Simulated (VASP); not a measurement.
# AlNH₃Br: constrained RPA: how the levels kept from screening move one pair's Coulomb integrals

AlNH₃Br, molecule in box, 6 atoms in the cell. PBE, constrained RPA for the effective Coulomb interaction; PAW potentials N_GW, Al_GW, Br_GW, H_GW (PBE set).

Room added around the molecule (Å): 8; Target states: HOMO and LUMO; Empty bands asked for: 409; Cutoff of the response function (eV): 80.

## Input

INCAR.step1:
```
SYSTEM = AlH3BrN
ENCUT = 420 ; PREC = Accurate
ISMEAR = -1 ; SIGMA = 0.02
LASPH = .TRUE. ; EDIFF = 1E-7
GGA = PE ; ALGO = Normal
NELM = 150 ; LWAVE = .TRUE.
LCHARG = .FALSE.
```

INCAR.step2, as INCAR.step1 but for:
```
- NELM = 150
+ NELM = 40
+ NELMIN = 12
+ NBANDS = 418
+ LOPTICS = .TRUE.
```

INCAR.step3:
```
SYSTEM = AlH3BrN
ENCUT = 420 ; PREC = Accurate
ISMEAR = -1 ; SIGMA = 0.02
LASPH = .TRUE. ; GGA = PE
ALGO = CRPA ; NBANDS = 420
ENCUTGW = 80 ; PRECFOCK = Fast
LOCALIZED_BASIS = BLOCH ; LWAVE = .FALSE.
LCHARG = .FALSE. ; NTARGET_STATES = 9 10
```

INCAR.step4, as INCAR.step3 but for:
```
+ NCRPA_BANDS = 9 10
```

INCAR.step5 to INCAR.step6 change the same tag again: NCRPA_BANDS = 8 9 10 11, 7 8 9 10 11 12.

KPOINTS:
```
k-points
0
Gamma
  1 1 1
```

POSCAR:
```
AlH3BrN
1.0
   10.5500000000      0.0000000000      0.0000000000
    0.0000000000     11.2100000000      0.0000000000
    0.0000000000      0.0000000000     11.5100000000
N Al Br H
1 1 1 3
Direct
    0.4296729900      0.5677341700      0.4187054700
    0.5153412300      0.5320517400      0.5448218900
    0.6207251200      0.3567439800      0.5468983500
    0.3792748800      0.6432560200      0.4080451800
    0.4240521400      0.5159768100      0.3473935700
    0.5192843600      0.6179304200      0.6526064300
```

Commands (each step's output is kept before the next begins):
```
cat potpaw_PBE.64/N_GW/POTCAR potpaw_PBE.64/Al_GW/POTCAR potpaw_PBE.64/Br_GW/POTCAR potpaw_PBE.64/H_GW/POTCAR > POTCAR
cp INCAR.step1 INCAR
mpirun -np 4 vasp_std > vasp.out
cp INCAR.step2 INCAR
mpirun -np 4 vasp_std > vasp.out
cp INCAR.step3 INCAR
mpirun -np 4 vasp_std > vasp.out
rm WFULL*.tmp
cp INCAR.step4 INCAR
mpirun -np 4 vasp_std > vasp.out
rm WFULL*.tmp
cp INCAR.step5 INCAR
mpirun -np 4 vasp_std > vasp.out
rm WFULL*.tmp
cp INCAR.step6 INCAR
mpirun -np 4 vasp_std > vasp.out
```

## Result

- Smallest screened Coulomb mean in the table (eV): 6.53
- Largest (eV): 6.68

The same integrals with different levels kept from screening:

| Transitions left out of the screening | Number of target states | Screened Coulomb mean (eV) | Screened exchange between states (eV) | Bare exchange between states (eV) |
|---|---|---|---|---|
| nothing | 2 | 6.53 | 0.36 | 0.90 |
| HOMO and LUMO (bands 9 to 10) | 2 | 6.65 | 0.46 | 0.90 |
| HOMO-1 to LUMO+1 (bands 8 to 11) | 2 | 6.66 | 0.46 | 0.90 |
| HOMO-2 to LUMO+2 (bands 7 to 12) | 2 | 6.68 | 0.46 | 0.90 |

Target levels:

| Band | Energy (eV) | Occupation |
|---|---|---|
| 9 | -6.09 | 1.00 |
| 10 | -1.07 | 0.00 |

VASP 6.6.1 took 258 s on 4 cores (Intel Xeon Platinum 8259CL @ 2.50GHz (Skylake/Cascade Lake)), a shared host.
